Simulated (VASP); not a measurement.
Output of a VASP run:

**OSZICAR**
```
       N       E                     dE             d eps       ncg     rms          rms(c)
DAV:   1     0.434968620559E+03    0.43497E+03   -0.28997E+04  1688   0.156E+03
DAV:   2    -0.171769007883E+02   -0.45215E+03   -0.44187E+03  1856   0.379E+02
DAV:   3    -0.413136721102E+02   -0.24137E+02   -0.23952E+02  1897   0.746E+01
DAV:   4    -0.418479771512E+02   -0.53431E+00   -0.53245E+00  1809   0.105E+01
DAV:   5    -0.418600806405E+02   -0.12103E-01   -0.12098E-01  1912   0.140E+00    0.249E+01
DAV:   6    -0.406431761045E+02    0.12169E+01   -0.16977E+01  1644   0.209E+01    0.756E+00
DAV:   7    -0.402418359210E+02    0.40134E+00   -0.10979E+01  1661   0.147E+01    0.677E+00
DAV:   8    -0.398786121421E+02    0.36322E+00   -0.15958E+00  1852   0.644E+00    0.168E+00
DAV:   9    -0.398829858228E+02   -0.43737E-02   -0.14786E-01  1969   0.187E+00    0.952E-01
DAV:  10    -0.398782530235E+02    0.47328E-02   -0.33572E-02  1865   0.102E+00    0.131E-01
DAV:  11    -0.398785090855E+02   -0.25606E-03   -0.10608E-03  1822   0.181E-01    0.542E-02
DAV:  12    -0.398785007820E+02    0.83035E-05   -0.25525E-04  1905   0.907E-02    0.128E-02
DAV:  13    -0.398785157535E+02   -0.14972E-04   -0.43665E-05  1754   0.367E-02    0.127E-02
DAV:  14    -0.398785163248E+02   -0.57130E-06   -0.87882E-06  1907   0.166E-02    0.251E-03
DAV:  15    -0.398785164036E+02   -0.78762E-07   -0.30870E-07  1588   0.266E-03
   1 F= -.41699698E+02 E0= -.41699698E+02  d E =0.000000E+00
```

File OUTCAR:
```
------------------------ aborting loop because EDIFF is reached ----------------------------------------
 Edisp (eV)   -1.82118
  FORCE on cell =-STRESS in cart. coord.  units (eV):
  Direction    XX          YY          ZZ          XY          YZ          ZX
  --------------------------------------------------------------------------------------
  Total      -0.00866    -0.00866     0.07971     0.00000    -0.00000     0.00000
  in kB      -0.11395    -0.11395     1.04880     0.00000    -0.00000     0.00000
  external pressure =        0.27 kB  Pullay stress =        0.00 kB
  volume of cell :      121.76
      direct lattice vectors                 reciprocal lattice vectors
     1.646983293 -2.852659167  0.000000000     0.303585350 -0.175275058  0.000000000
     1.646983293  2.852659167  0.000000000     0.303585350  0.175275058  0.000000000
     0.000000000  0.000000000 12.958379447     0.000000000  0.000000000  0.077170143
  FREE ENERGIE OF THE ION-ELECTRON SYSTEM (eV)
  ---------------------------------------------------
  free  energy   TOTEN  =       -41.6996979482 eV

  energy  without entropy=      -41.6996979482  energy(sigma->0) =      -41.69969795

 total charge

# of ion       s       p       d       tot
------------------------------------------
    1        2.272   6.183   3.943  12.398
    2        2.272   6.183   3.943  12.398
    3        1.480   2.326   0.064   3.870
    4        1.480   2.326   0.064   3.870
    5        1.480   2.326   0.064   3.870
    6        1.480   2.326   0.064   3.870
--------------------------------------------------
tot         10.464  21.671   8.140  40.276

 Electric field gradients after diagonalization (V/A^2)
 (convention: |V_zz| > |V_xx| > |V_yy|)
----------------------------------------------------------------------
 ion       V_xx      V_yy      V_zz     asymmetry (V_yy - V_xx)/ V_zz
----------------------------------------------------------------------
   1      35.650    35.644   -71.294       0.000
   2      35.650    35.644   -71.294       0.000
   3      46.281    46.281   -92.562       0.000
   4      46.281    46.281   -92.562       0.000
   5      46.281    46.281   -92.562       0.000
   6      46.281    46.281   -92.562       0.000
```
(Selected blocks of OUTCAR.)

**POSCAR**
```
MoSe2
1
    1.6469832935    -2.8526591667     0.0000000000
    1.6469832935     2.8526591667     0.0000000000
    0.0000000000     0.0000000000    12.9583794466
Mo Se
2 4
Direct
  0.3333330000   0.6666670000   0.2500000000
  0.6666670000   0.3333330000   0.7500000000
  0.3333330000   0.6666670000   0.8791172314
  0.6666670000   0.3333330000   0.3791172314
  0.6666670000   0.3333330000   0.1208827686
  0.3333330000   0.6666670000   0.6208827686
```

### Question
Reconstruct the remaining input files.

### Answer
One answer among several that fit: the input of the run itself, PBE GGA with D3 dispersion (zero damping), plane waves, VASP's PBE PAW potentials (set 64).

**INCAR**
```
! general
SYSTEM  = MoSe2
PREC    = Accurate
ENCUT   = 520
LREAL   = .FALSE.
LASPH   = .TRUE.   ! aspherical one-centre terms

! electronic loop
EDIFF   = 1E-7
NELM    = 100   ! most electronic steps
ALGO    = Normal   ! blocked Davidson
LMAXMIX = 4   ! l cut-off of mixed one-centre charges

! smearing
ISMEAR  = -5   ! tetrahedra, Bloechl

! functional
GGA     = PE
IVDW    = 11   ! D3, zero damping

! ions
ISIF    = 2

! output
LWAVE   = .FALSE.
LCHARG  = .TRUE.
LORBIT  = 11   ! lm-projected
NEDOS   = 601

! other
LEFG    = .TRUE.
```

KPOINTS:
```
Automatic mesh
0
Gamma
9 9 2
0 0 0
```

POTCAR, in this order: Mo_sv Se (PBE.64 set). Program: vasp_std.

The compound is MoSe2 in the 2H layered structure. It was relaxed first.
